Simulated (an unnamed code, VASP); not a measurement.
**Te2Mo in two plane-wave programs**

One calculation is typed for both programs; each brings its own data sets. How far apart do they land? The cell is taken from a series of runs on this material, whose earlier steps may have relaxed, scaled, displaced or heated it; both programs get it as it stands.

Method: plane waves, with VASP 6.6.1 beside it; PBEsol, in the unnamed code.

## (1) Starting point

The cell holds 3 atoms: 1 Mo and 2 Te. Its edges and angles: a = 3.498 Å, b = 3.498 Å, c = 30.424 Å, α = 90.0°, β = 90.0°, γ = 120.0°. Vacuum lies along c.

## (2) the unnamed code: zone-centre phonons, PBEsol

The unnamed code runs on its PAW soft_1 files.

Second derivatives magnify differences that forces hide, and they need a tight electronic threshold.

Contents of input.yaml:

```yaml
crystal:
  lattice:
    - [3.4981948836, 0.0, 0.0]
    - [-1.7490974418, 3.0295256366, 0.0]
    - [0.0, 0.0, 30.424]
  atoms:
    - { symbol: Mo, position: [0.0, 0.0, 0.328687878] }
    - { symbol: Te, position: [0.3333333333, 0.6666666667, 0.3889337458] }
    - { symbol: Te, position: [0.6666666667, 0.3333333333, 0.2684420102] }
  periodic: [true, true, false]
kpoints:
  mp_grid: { grid: [15, 15, 1] }
hamiltonian:
  xc: pbesol
  pseudopotentials: { kind: paw, paw: { folder: soft_1 }, xc_functional: pbe }
scf:
  occupations: { method: methfessel_paxton, width: 0.2 }
output:
  eigenvalues: true
phonons:
  method: dfpt
```

Launch:

```bash
dft run input.yaml --threads 4 --pin off --max-ram 16384MiB --backend cpu --events-out ev --progress --plain --runs-dir out
```

Numbers of over 12 decimals in the logs are rounded to 6 here.

The program printed:

```text
Warning: crystal.symmetry: narrowed to the stabiliser of the run's FFT grids — unitary ops 12 → 6. A phonons.method: dfpt run fills in the rows of the dynamical matrix that it does not solve by its symmetry operations, which is exact only for operations that map its FFT grids onto themselves: filled in by any other, the frequencies could depend on the order in which like atoms are typed, or, by more than the grids' own error, on where the crystal sits among the grids' points. Excluded: 6 operations. The run can therefore solve more perturbations, solve them on more k-points, or both, and cost more. [rest of the remark cut]
Engine: dft, aarch64-unknown-linux-gnu
Pseudopotentials: kind: paw
Pseudopotential: Mo, paw, valence charge 14, recommended cutoff 420 eV (normal), soft_1/Mo.paw
Pseudopotential: Te, paw, valence charge 16, recommended cutoff 420 eV (normal), soft_1/Te.paw
Functional definition: PBEsol
  exchange = pbesol_x
  correlation = pbesol_c
Crystal: 3 atoms, lattice volume = 322.430 Å³
Basis set: ecut = 420 eV, 6251 PW (Γ), exchange–correlation on 48×48×432 points (8 copies of the dense FFT grid, shifted against one another)
Bands: 28, of which v1, the nominal top of the filled ones, is band 23 counted from 1 (22 counted from 0)
Symmetry: 12 space group operations
k-points: 64 of 225 (irreducible under 2 space group operations, time reversal used)
Non-local potential: Mo, projectors of the file, l = 0: 3, l = 1: 2, l = 2: 2, l = 3: 1
Non-local potential: Te, projectors of the file, l = 0: 2, l = 1: 2, l = 2: 2, l = 3: 1
PAW form: soft (Blöchl's): semilocal exchange-correlation on the pseudo side does not see the compensation charge
PAW frozen core: Mo, regenerated for the run's functional, and the local potential with it (the file was generated under x = pbe(κ = 0.804, μ = 0.219515), c = pbe(β = 0.066725))
PAW frozen core: Te, regenerated for the run's functional, and the local potential with it (the file was generated under x = pbe(κ = 0.804, μ = 0.219515), c = pbe(β = 0.066725))
PAW one-centre angular grid: Mo, 590 points (default); XC on 64 Gauss nodes
PAW one-centre angular grid: Te, 590 points (default); XC on 64 Gauss nodes
Initial density: superposition of atomic densities (neutral atoms: chi_scale 0, normalization atom)
Initial wavefunctions: pseudopotential atomic-orbital guess
Functional: x = pbesol(κ = 0.804, μ = 0.123457), c = pbesol(β = 0.046)
SCF iter   1: F=—  HF=-18701.693053 eV  |F-HF|=—  |Δ(HF+E_count)|=         —  Δρ=2.41e-2  dr2=2.58e0  ethr=3.10e-3  ⟨swp⟩=15.2  Hψ=13837  notcnv=0
preconditioner: auto → LDOS  [metal: Δε(μ)=0.039 eV  Ē_g=7.644 eV  σ=0.200 eV  W_gap=0.16  n_scr=18 (ndim 8)  ℏωp=8.8 eV  f_vac=0.737  D(μ)=1.17/eV (n_scr^D=6)  β→1.0]
SCF iter   2: F=—  HF=-18701.387421 eV  |F-HF|=—  |Δ(HF+E_count)|=   3.06e-1  S|Δr|=    0.00e0  Δρ=1.96e-2  dr2=1.69e0  ethr=3.10e-3  ⟨swp⟩=4.2  Hψ=4998  notcnv=0
SCF iter   3: F=—  HF=-18700.971480 eV  |F-HF|=—  |Δ(HF+E_count)|=   4.16e-1  S|Δr|=    0.00e0  Δρ=3.63e-3  dr2=6.88e-2  ethr=3.10e-3  ⟨swp⟩=3.9  Hψ=4652  notcnv=0
SCF iter   4: F=—  HF=-18700.957783 eV  |F-HF|=—  |Δ(HF+E_count)|=   1.37e-2  S|Δr|=    0.00e0  Δρ=6.25e-4  dr2=1.85e-3  ethr=1.50e-4  ⟨swp⟩=2.9  Hψ=3433  notcnv=0  defer=1
SCF iter   5: F=—  HF=-18700.957317 eV  |F-HF|=—  |Δ(HF+E_count)|=   4.65e-4  S|Δr|=    0.00e0  Δρ=2.17e-4  dr2=3.54e-4  ethr=4.01e-6  ⟨swp⟩=4.0  Hψ=4655  notcnv=0  defer=1
SCF iter   6: F=—  HF=-18700.957307 eV  |F-HF|=—  |Δ(HF+E_count)|=   1.06e-5  S|Δr|=    0.00e0  Δρ=5.24e-5  dr2=6.62e-6  ethr=7.70e-7  ⟨swp⟩=3.3  Hψ=3535  notcnv=0  defer=1
SCF iter   7: F=—  HF=-18700.957316 eV  |F-HF|=—  |Δ(HF+E_count)|=   9.24e-6  S|Δr|=    0.00e0  Δρ=1.04e-5  dr2=3.51e-7  ethr=1.44e-8  ⟨swp⟩=4.0  Hψ=4354  notcnv=0  defer=1
SCF iter   8: F=—  HF=-18700.957405 eV  |F-HF|=—  |Δ(HF+E_count)|=   8.94e-5  S|Δr|=    0.00e0  Δρ=1.97e-6  dr2=1.40e-8  ethr=7.63e-10  ⟨swp⟩=4.0  Hψ=4279  notcnv=0  defer=1
SCF iter   9: F=—  HF=-18700.957405 eV  |F-HF|=—  |Δ(HF+E_count)|=   3.43e-8  S|Δr|=    0.00e0  Δρ=4.24e-7  dr2=1.80e-9  ethr=3.05e-11  ⟨swp⟩=3.8  Hψ=4211  notcnv=0  defer=1
SCF iter  10: F=—  HF=-18700.957405 eV  |F-HF|=—  |Δ(HF+E_count)|=   5.52e-9  S|Δr|=    0.00e0  Δρ=9.70e-8  dr2=5.03e-11  ethr=3.91e-12  ⟨swp⟩=4.1  Hψ=4079  notcnv=0  defer=1
SCF iter  11: F=-18700.957405 eV  HF=-18700.957405 eV  |F-HF|=1.46e-11  |Δ(HF+E_count)|=   1.80e-9  S|Δr|=    0.00e0  Δρ=2.02e-8  dr2=1.37e-12  ethr=1.00e-12  ⟨swp⟩=16.4  Hψ=14456  notcnv=0
SCF 1 converged in 11 iterations: F = -18700.957405 eV  dr2 = 1.37e-12
  greatest PAW one-centre occupation: 0.998 electrons in one spin orbital (limit 2), on the Mo atom at site 0 (counted from 0), in its partial waves of l = 0
DFPT response loops at Γ: preconditioner auto → none (partly filled bands, converged f_vac=0.743); β = 0.50; Broyden in place of MSR1
SCF converged after 11 iterations
Stability not checked: this state was not tested for a lower state beside it, because cold or Methfessel-Paxton smearing, or corrected tetrahedra, fill the levels in a way that the test cannot read (fill_not_monotonic; see scf.lower_state_search)
Free energy (F): -18700.957405 eV
Harris-Foulkes:  -18700.957405 eV  (|F-HF|=1.46e-11)
Internal energy: -18700.960164 eV  (E = F + TS)
E sigma→0 (E₀):  -18700.958095 eV
Entropy (-TS):   0.002758 eV (0.919 meV/atom)
Fermi energy:    -4.252108 eV
--- Per-component energies (eV) ---
  E_band       = -1363.992381
  E_kinetic    = 767.859285
  E_local      = -107793.424466  (includes V_loc(G=0)·N_el)
  E_nonlocal   = 288.987595
  E_hartree    = 53375.241842
  E_xc         = -417.880981
  E_vxc        = -422.544662  (∫ρ·V_xc dr)
  E_paw        = -12342.901043  (= ΣΔE_a)
  E_vpaw       = -955.353863  (= ΣTr[D̂ρ^β])
  E_aug_tail   = 0.000220  (compensation charges beyond the density's cutoff)
  E_ewald      = 47420.198461
  E_core_change = 0.958922  (= ΣΔE_core)
  E_smearing   = 0.002758  (= −TS)
  E_closure    = 0.000000  (closes the sum)
  Σ components = -18700.957405   (vs F -18700.957405, Δ=0.00e0)
--- Band table (eV; the first three rows and the last of 64) ---
  k-point 0: bands = [... 19 lower, -6.8451, -5.5680, -5.0939, -5.0939, -2.8889, -2.8889, -0.6535, -0.6433, ... 1 higher]
  k-point 1: bands = [... 19 lower, -6.5480, -5.5855, -5.2099, -5.1801, -3.1617, -2.8594, -1.1105 (-1.1105°), -0.7569, ... 1 higher]
  k-point 2: bands = [... 19 lower, -6.3964, -5.8388, -5.4057, -5.3650, -3.5935, -2.8425, -1.9230, -0.9879, ... 1 higher]
  k-point 63: bands = [... 19 lower, -7.8062, -7.5508, -6.7448, -4.5296, -4.1651, -3.2096, -2.9358, -1.1975, ... 1 higher]
  ° read free of the cell's end (the report's vacuum.weakly_bound_levels)
--- Phonons (Γ-DFPT): 6 representative perturbations + reference, on 64 of 225 k-points (Σ response iterations 28) ---
  ASR residual: 4.683e-5 → 0.000e0 eV/Å²; symmetrization residual: 5.546e-5 eV/Å²
  The last average, over the group as it would stand without the narrowing to the FFT grids, took up to 5.437e-6 eV/Å² of the zone centre's force constants
  ASR residual per site (eV/Å²): 4.68e-5 2.84e-5 3.91e-5
  Γ frequencies (cm⁻¹): 0.00 0.00 0.00 112.45 112.45 160.01 174.21 174.21 251.47
  non-analytic LO–TO correction: not included (Born effective charges unavailable; polar crystals: no LO–TO splitting at Γ)
```

Wall time 2.2 min (4 threads of Arm Neoverse V1, shared host); peak memory 2.1 GiB.

The column dr2 measures how far the density is from self-consistency, as an energy; F and HF (Harris–Foulkes) agree once it is small.

[end of part 1 of 2]

[Lines on the potential files, build, host, timing and source positions are cut from VASP's logs without a mark.]

[Logs are printed without paths, hosts, clocks, repeated set-up lines and the standing remarks that a program may print on its own settings, such as how far it seeks lower states.]

[Hosts, paths, dates, database ids (printed as entryN), source tags and the programs' standing remarks are cut or masked in the printed files.]

[VASP runs that did not converge can be left out without a line of their own.]
